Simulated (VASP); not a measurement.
Here is the system:

```
CeO2
1.0
    0.00000     2.69865     2.69865
    2.69865     0.00000     2.69865
    2.69865     2.69865     0.00000
Ce O
1 2
Direct
  0.00000   0.00000   0.00000
  0.25000   0.25000   0.25000
  0.75000   0.75000   0.75000
```

Level of theory: PBEsol GGA, VASP's PBE PAW potentials (set 64) (plane waves; VASP). Numerical set-up: 600 eV cut-off, 10×10×10 Γ-centred mesh, Gaussian smearing of 0.050 eV, potentials Ce O.

Each row applies one change to this cell, which was relaxed at other settings and keeps the small stress of the first row; at a fixed cut-off the stress holds a Pulay part, so it need not integrate to ΔE exactly. Stress is in GPa, positive when the cell is compressed; gaps are those on the k-mesh, and 0.00 means metallic.

| change | ΔE (meV/atom) | σxx | σyy | σzz | largest shear component, with its sign (GPa) | largest force (eV/Å) | gap (eV) |
|---|---|---|---|---|---|---|---|
| none | 0.0 | 0.00 | 0.00 | 0.00 | 0.00 | 0.000 | 1.99 |
| isotropic strain of +0.5 % | 1.3 | -2.79 | -2.79 | -2.79 | 0.00 | 0.000 | 1.95 |
| isotropic strain of -0.5 % | 2.2 | 3.00 | 3.00 | 3.00 | 0.00 | 0.000 | 2.04 |
| isotropic strain of +1.0 % | 6.0 | -5.38 | -5.38 | -5.38 | 0.00 | 0.000 | 1.91 |
| isotropic strain of -1.0 % | 8.2 | 6.22 | 6.22 | 6.22 | 0.00 | 0.000 | 2.08 |
| isotropic strain of +1.5 % | 14.0 | -7.79 | -7.79 | -7.79 | 0.00 | 0.000 | 1.87 |
| isotropic strain of -1.5 % | 18.1 | 9.67 | 9.67 | 9.67 | 0.00 | 0.000 | 2.12 |
| isotropic strain of +2.0 % | 24.9 | -10.02 | -10.02 | -10.02 | 0.00 | 0.000 | 1.83 |
| isotropic strain of -2.0 % | 32.1 | 13.37 | 13.37 | 13.37 | 0.00 | 0.000 | 2.16 |
| isotropic strain of +2.5 % | 38.7 | -12.09 | -12.09 | -12.09 | 0.00 | 0.000 | 1.78 |
| isotropic strain of -2.5 % | 50.5 | 17.33 | 17.33 | 17.33 | 0.00 | 0.000 | 2.21 |
| isotropic strain of +3.0 % | 55.3 | -14.01 | -14.01 | -14.01 | 0.00 | 0.000 | 1.74 |
| isotropic strain of -3.0 % | 73.5 | 21.57 | 21.57 | 21.57 | 0.00 | 0.000 | 2.25 |

Failed runs are left out, and for metals the shear rows, which the mesh's noise covers.

The compound is CeO2 in the fluorite structure. The run is not spin-polarised, so no magnetic state was tried.
